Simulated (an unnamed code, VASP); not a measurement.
# Cross-check of MoSe2 between VASP and the unnamed code

Wanted: the spread between two codes on one cell, functional and k mesh. Of the first pair: The structure shown is the start of the unnamed-code relaxation below; VASP solves that cell, so the two are compared at the walk's first step.

Main program and level: unnamed code; plane waves, with VASP 6.6.1 beside it; PBE with D3(BJ).

**1. The structure**

It takes space group P6_3/mmc (No. 194, hexagonal). The conventional cell has a = 3.235 Å, b = 3.235 Å, c = 13.000 Å, α = 90.00°, β = 90.00°, γ = 120.00°. Nearest to Se lie 3 Mo at 2.51 Å. Nearest to Mo lie 6 Se at 2.51 Å. Farther neighbours and most contacts between anions are not listed.

**2. The unnamed code: relaxation, PBE with D3(BJ)**

The unnamed code runs on its default PAW (the set named soft_2) files.

The two programs are compared at the cell with which this relaxation starts, whose forces are those of its first step.

File input.yaml:

```yaml
crystal:
  lattice:
    - [3.235, 0.0, 0.0]
    - [-1.6175, 2.8015921812, 0.0]
    - [0.0, 0.0, 13.0]
  atoms:
    - { symbol: Se, position: [0.3333333333, 0.6666666667, 0.0] }
    - { symbol: Mo, position: [0.0, 0.0, 0.1284615385] }
    - { symbol: Se, position: [0.3333333333, 0.6666666667, 0.2569230769] }
    - { symbol: Se, position: [0.0, 0.0, 0.5] }
    - { symbol: Mo, position: [0.3333333333, 0.6666666667, 0.6284615385] }
    - { symbol: Se, position: [0.0, 0.0, 0.7569230769] }
kpoints:
  mp_grid: { grid: [8, 8, 2] }
scf:
  occupations: { method: fixed }
  max_iter: 120
hamiltonian:
  xc: pbe
  dispersion: d3bj
output: {}
relax:
  f_tol: 0.01
  max_steps: 40
  cell: { fix: [a, b, angles] }
```

The run is started by

```
$ dft run input.yaml --threads 4 --pin off --max-ram 10240MiB --backend cpu --events-out ev --progress --plain --runs-dir out
```

Numbers of over 12 decimals in the logs are rounded to 6 here.

The log of the run:

```text
Engine: dft, x86_64-unknown-linux-gnu
Pseudopotentials: kind: paw
Pseudopotential: Se, paw, valence charge 16, recommended cutoff 420 eV (normal), Se.paw
Pseudopotential: Mo, paw, valence charge 14, recommended cutoff 420 eV (normal), Mo.paw
Functional definition: PBE
  parameter kappa = 0.804
  parameter beta = 0.066725
  exchange = pbe_x(kappa = kappa, mu = beta*pi^2/3)
  correlation = pbe_c(beta = beta)
Crystal: 6 atoms, lattice volume = 117.821 Å³
Basis set: ecut = 420 eV, 2323 PW (Γ), exchange–correlation on 48×48×180 points (8 copies of the dense FFT grid, shifted against one another)
Bands: 56, of which v1, the nominal top of the filled ones, is band 46 counted from 1 (45 counted from 0)
Symmetry: 24 space group operations
Space group: P63/mmc (ITA 194), of the structure as read, at distance tolerance 4.9e-5 Å
k-points: 20 of 128
Non-local potential: Se, projectors of the file, l = 0: 2, l = 1: 2, l = 2: 3, l = 3: 1
Non-local potential: Mo, projectors of the file, l = 0: 3, l = 1: 2, l = 2: 2, l = 3: 1
PAW form: soft (Blöchl's): semilocal exchange-correlation on the pseudo side does not see the compensation charge
PAW one-centre angular grid: Se, 590 points (default); XC on 64 Gauss nodes
PAW one-centre angular grid: Mo, 590 points (default); XC on 64 Gauss nodes
Initial density: superposition of atomic densities (neutral atoms: chi_scale 0, normalization atom), corrected by the library's trained network
Initial wavefunctions: pseudopotential atomic-orbital guess
Functional: x = pbe(κ = 0.804, μ = 0.219515), c = pbe(β = 0.066725)
SCF iter   1: F=—  HF=-31795.110289 eV  |F-HF|=—  |Δ(HF+E_count)|=         —  Δρ=5.13e-3  dr2=1.11e-2  ethr=1.77e-3  ⟨swp⟩=4.8  Hψ=3378  notcnv=0  defer=130
preconditioner: auto → Resta (q_TF=auto, 2.618 Å⁻¹)  ε∞=6.4  [insulator: Δε(μ)=0.997 eV  Ē_g=8.805 eV  n_scr=40 (ndim 8)  ℏωp=20.5 eV  f_vac=0.040  ε∞_Penn≈6.4]
SCF iter   2: F=—  HF=-31795.119088 eV  |F-HF|=—  |Δ(HF+E_count)|=   8.80e-3  Δρ=2.91e-3  dr2=3.27e-3  ethr=1.21e-5  ⟨swp⟩=2.0  Hψ=1687  notcnv=0  defer=158
SCF iter   3: F=—  HF=-31795.122187 eV  |F-HF|=—  |Δ(HF+E_count)|=   3.10e-3  Δρ=1.43e-3  dr2=9.82e-4  ethr=3.56e-6  ⟨swp⟩=2.0  Hψ=1373  notcnv=0  defer=118
automatic band count: iteration 3 solves 54 bands in place of 56: the levels show a gap, and the empty bands left out lie too high to hold charge; the band table lists the bands solved (type scf.n_extra_bands for more)
SCF iter   4: F=—  HF=-31795.123148 eV  |F-HF|=—  |Δ(HF+E_count)|=   9.61e-4  Δρ=1.08e-4  dr2=1.16e-5  ethr=1.07e-6  ⟨swp⟩=2.0  Hψ=1476  notcnv=0  defer=118
SCF iter   5: F=—  HF=-31795.123100 eV  |F-HF|=—  |Δ(HF+E_count)|=   4.77e-5  Δρ=3.02e-5  dr2=2.15e-6  ethr=1.26e-8  ⟨swp⟩=2.0  Hψ=1946  notcnv=0  defer=1
SCF iter   6: F=—  HF=-31795.123100 eV  |F-HF|=—  |Δ(HF+E_count)|=   9.14e-8  Δρ=1.33e-5  dr2=4.78e-7  ethr=2.34e-9  ⟨swp⟩=2.0  Hψ=1960  notcnv=0  defer=1
SCF iter   7: F=-31795.123100 eV  HF=-31795.123100 eV  |F-HF|=2.22e-8  |Δ(HF+E_count)|=   1.22e-7  Δρ=6.25e-6  dr2=8.76e-8  ethr=1.09e-10  ⟨swp⟩=2.9  Hψ=4519  notcnv=0
SCF 1 converged in 7 iterations: F = -31795.123100 eV  dr2 = 8.76e-8
  greatest PAW one-centre occupation: 1.000 electrons in one spin orbital (limit 2), on the Se atom at site 5 (counted from 0), in its partial waves of l = 2
relax step   1: F+E_penalty+E_count = -31795.12310008 eV  Δ(F+E_penalty+E_count) = +0.000e0 eV  max|allowed force component| = 3.878e-1 eV/Å  Δτ_max = 0.0000 Å  P = +3.414 GPa  Ω = 117.821 Å³  fix = [a, b, alpha, beta, gamma]  reactions: a +3.960, b +3.960 GPa  (7 SCF iters, dr2 threshold 1.00e-7 eV, accepted)
[...]
relax step   3: F+E_penalty+E_count = -31795.13849311 eV  Δ(F+E_penalty+E_count) = -1.539e-2 eV  max|allowed force component| = 9.257e-2 eV/Å  Δτ_max = 0.0263 Å  P = +1.063 GPa  Ω = 117.910 Å³  energy of the carried Pulay correction = -1.274e-5 eV  fix = [a, b, alpha, beta, gamma]  reactions: a +2.455, b +2.455 GPa  (11 SCF iters, accepted)
[...]
relax step   4: F+E_penalty+E_count = -31795.14560080 eV  Δ(F+E_penalty+E_count) = -7.108e-3 eV  max|allowed force component| = 5.505e-4 eV/Å  Δτ_max = 0.0167 Å  P = +1.928 GPa  Ω = 116.213 Å³  energy of the carried Pulay correction = +2.317e-4 eV  fix = [a, b, alpha, beta, gamma]  reactions: a +2.951, b +2.951 GPa  (7 SCF iters, dr2 threshold 6.00e-7 eV, accepted)
[...]
relax step   5: F+E_penalty+E_count = -31795.14571623 eV  Δ(F+E_penalty+E_count) = -1.154e-4 eV  max|allowed force component| = 8.822e-4 eV/Å  Δτ_max = 0.0032 Å  P = +1.999 GPa  Ω = 115.967 Å³  energy of the carried Pulay correction = +2.673e-4 eV  fix = [a, b, alpha, beta, gamma]  reactions: a +2.986, b +2.986 GPa  (6 SCF iters, dr2 threshold 3.37e-8 eV, accepted)
[...]
relax step   6: F+E_penalty+E_count = -31795.14543068 eV  Δ(F+E_penalty+E_count) = +2.856e-4 eV  max|allowed force component| = 8.943e-4 eV/Å  Δτ_max = 0.0000 Å  P = +2.000 GPa  Ω = 115.967 Å³  fix = [a, b, alpha, beta, gamma]  reactions: a +2.987, b +2.987 GPa  stress off target by 2.66e-2 GPa on what of the cell is left free  SCF on the basis re-selected at this cell (its energy is not comparable with the rows above)  (6 SCF iters)
basis re-selected at this cell: Δ(F+E_penalty+E_count) = +2.856e-4 eV, ΔP = +0.001 GPa vs the last step (what re-selecting the basis moved, of the pressure what is left beyond the Pulay correction that the steps carried, after the strain that the cell walked since its last selection, with what the two solves' SCF thresholds leave and, on support functions, any second-order correction that the steps lacked; it is no m [...]
SCF converged after 6 iterations
Free energy (F): -31795.145431 eV
Harris-Foulkes:  -31795.145431 eV  (|F-HF|=5.09e-11)
Internal energy: -31795.145431 eV  (E = F + TS)
E sigma→0 (E₀):  -31795.145431 eV
Fermi energy:    13.116680 eV
--- Per-component energies (eV) ---
  E_band       = -1559.897121
  E_kinetic    = 1363.345447
  E_local      = -11332.104104  (includes V_loc(G=0)·N_el)
  E_nonlocal   = -2095.758601
  E_hartree    = 5386.787828
  E_xc         = -787.704853
  E_vxc        = -856.097162  (∫ρ·V_xc dr)
  E_paw        = -14048.269270  (= ΣΔE_a)
  E_vpaw       = 587.144330  (= ΣTr[D̂ρ^β])
  E_aug_tail   = -0.002336  (compensation charges beyond the density's cutoff)
  E_ewald      = -10278.502472
  E_disp       = -2.937069  (pairwise vdW)
  E_smearing   = -0.000000  (= −TS)
  E_closure    = -0.000000  (closes the sum)
  Σ components = -31795.145431   (vs F -31795.145431, Δ=0.00e0)
--- Forces (eV/Å), atoms counted from 1 ---
  atom   1  Se    -0.00000000     0.00000000    -0.00089427
  atom   2  Mo    -0.00000000     0.00000000     0.00000000
  atom   3  Se    -0.00000000     0.00000000     0.00089427
  atom   4  Se    -0.00000000     0.00000000    -0.00089427
  atom   5  Mo     0.00000000     0.00000000     0.00000000
  atom   6  Se    -0.00000000    -0.00000000     0.00089427
  max |Σ_I F_I| component: 1.16e-17 eV/Å
--- Stress (GPa, compression-positive) ---
        2.986653       0.000000       0.000000
       -0.000000       2.986653       0.000000
        0.000000       0.000000       0.026581
  P = ⅓ Tr σ = 2.0000 GPa (20.000 kbar)
--- Relaxed structure (5 steps of the walk, 4 accepted, 1 SCFs on fresh bases) ---
  F+E_penalty+E_count = -31795.14543068 eV   max|allowed force component| = 8.943e-4 eV/Å   (the final SCF, on the basis selected at the relaxed cell)
  cell:  # Å, volume = 115.9674 Å³
    - [3.235000, 0, 0.0]
    - [-1.617500, 2.801592, 0.0]
    - [0.0, 0.0, 12.795485]
  atoms:
    - { symbol: Se, position: [0.333333, 0.666667, -0.00355492] }
    - { symbol: Mo, position: [9.25185853962003e-18, -5.08852219630634e-17, 0.128462] }
    - { symbol: Se, position: [0.333333, 0.666667, 0.260478] }
    - { symbol: Se, position: [9.25185853962003e-18, -5.08852219630634e-17, 0.496445] }
    - { symbol: Mo, position: [0.333333, 0.666667, 0.628462] }
    - { symbol: Se, position: [9.25185853962003e-18, -5.08852219630634e-17, 0.760478] }
```

Wall time 8.5 s (4 threads of Intel Xeon Platinum 8488C (Sapphire Rapids), shared host); peak memory 0.6 GiB.

**3. VASP: single point, PBE with D3(BJ), start cell, pair 1**

The same cell, functional and mesh now go to VASP, with its own data sets.

Lines of VASP's logs that name or quote its potential files are left out.

File INCAR:

```
SYSTEM = MoSe2
PREC = Accurate
ENCUT = 400
EDIFF = 1E-06
NELM = 120
ISMEAR = 0
SIGMA = 0.01
LREAL = .FALSE.
ALGO = Normal
GGA = PE
IVDW = 12
NBANDS = 32
LASPH = .TRUE.
LORBIT = 11
LWAVE = .FALSE.
LCHARG = .FALSE.
ISIF = 2
GGA_COMPAT = .FALSE.
EFERMI = MIDGAP
KPAR = 2
```

File POSCAR:

```
MoSe2
1.0
    3.2350000000      0.0000000000      0.0000000000
   -1.6175000000      2.8015920000      0.0000000000
    0.0000000000      0.0000000000     13.0000000000
Se Mo
4 2
Direct
    0.3333333333      0.6666666667      0.0000000000
    0.3333333333      0.6666666667      0.2569230769
    0.0000000000      0.0000000000      0.5000000000
    0.0000000000      0.0000000000      0.7569230769
    0.0000000000      0.0000000000      0.1284615385
    0.3333333333      0.6666666667      0.6284615385
```

File KPOINTS:

```
Automatic mesh
0
Gamma
8 8 2
0 0 0
```

The projector-augmented-wave data sets are Se and Mo_sv (PBE family, release 64).

The run is started by

```
$ mpirun -np 2 vasp_std
```

The log of the run:

```text
[banner, memory and clock lines left out]
running    2 mpi-ranks, on    1 nodes
 distrk:  each k-point on    1 cores,    2 groups
 distr:  one band on    1 cores,    1 groups

 POSCAR found type information on POSCAR SeMo
 POSCAR found :  2 types and       6 ions
 LDA part: xc-table for (Slater+PW92), standard interpolation
 POSCAR, INCAR and KPOINTS ok, starting setup
 FFT: planning ... GRIDC
 FFT: planning ... GRID_SOFT
 FFT: planning ... GRID
 WAVECAR not read
 entering main loop
       N       E                     dE             d eps       ncg     rms          rms(c)
DAV:   1     0.381895243273E+03    0.38190E+03   -0.25514E+04  1448   0.124E+03
DAV:   2    -0.210310109466E+02   -0.40293E+03   -0.39158E+03  1592   0.342E+02
DAV:   3    -0.411871837715E+02   -0.20156E+02   -0.19987E+02  1608   0.667E+01
DAV:   4    -0.415637689176E+02   -0.37659E+00   -0.37505E+00  1544   0.898E+00
DAV:   5    -0.415710777599E+02   -0.73088E-02   -0.73046E-02  1648   0.112E+00    0.267E+01
DAV:   6    -0.403644369392E+02    0.12066E+01   -0.12058E+01  1392   0.189E+01    0.781E+00
DAV:   7    -0.400968843222E+02    0.26755E+00   -0.81441E+00  1424   0.132E+01    0.698E+00
DAV:   8    -0.397319031591E+02    0.36498E+00   -0.14168E+00  1544   0.625E+00    0.179E+00
DAV:   9    -0.397372462627E+02   -0.53431E-02   -0.12099E-01  1576   0.170E+00    0.104E+00
DAV:  10    -0.397327599735E+02    0.44863E-02   -0.25932E-02  1576   0.962E-01    0.135E-01
DAV:  11    -0.397329925971E+02   -0.23262E-03   -0.99506E-04  1592   0.163E-01    0.520E-02
DAV:  12    -0.397329857698E+02    0.68272E-05   -0.25058E-04  1592   0.930E-02    0.203E-02
DAV:  13    -0.397330024128E+02   -0.16643E-04   -0.37428E-05  1544   0.300E-02    0.130E-02
DAV:  14    -0.397330034255E+02   -0.10127E-05   -0.10339E-05  1464   0.159E-02    0.356E-03
DAV:  15    -0.397330032794E+02    0.14612E-06   -0.39579E-07   976   0.336E-03
   1 F= -.42622511E+02 E0= -.42622511E+02  d E =0.000000E+00
```

Hardware: 2 MPI ranks of Intel Xeon Platinum 8488C (Sapphire Rapids), shared host.

[end of part 1 of 2]

[Lines on the potential files, build, host, timing and source positions are cut from VASP's logs without a mark.]

[Logs are printed without paths, hosts, clocks, repeated set-up lines and the standing remarks that a program may print on its own settings, such as how far it seeks lower states.]

[Hosts, paths, dates, database ids (printed as entryN), source tags and the programs' standing remarks are cut or masked in the printed files.]

[VASP runs that did not converge can be left out without a line of their own.]
